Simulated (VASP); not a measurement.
```
CELL_PARAMETERS angstrom
      2.87897     0.00000     0.00000
      0.00000     2.87897     0.00000
      0.00000     0.00000     2.87897
ATOMIC_POSITIONS crystal
  Ga 0.50000 0.50000 0.50000
  Co 0.00000 0.00000 0.00000
```

These are PBE GGA with spin-orbit coupling, VASP's PBE PAW potentials (set 64) (plane waves; VASP) values and carry that method's errors. Numerical set-up: 400 eV cut-off, 11×11×11 Γ-centred mesh, Gaussian smearing of 0.050 eV, potentials Ga_d Co.

**Question.** The job: CoGa (CsCl type), 2 atoms, PBE+SOC, static run followed by bands along six high-symmetry lines (8 k-points each), 400 eV, 11×11×11 Γ-centred mesh. Roughly how much core time does it take on a busy server core?

**Answer.** About 40 core-seconds (one run on a shared machine, a rough figure). It had 56 irreducible k-points, 30 bands, up to 922 plane-wave coefficients per band (both spinor components together) and 14 electronic steps.

The compound is CoGa in the CsCl type structure. It was relaxed first.
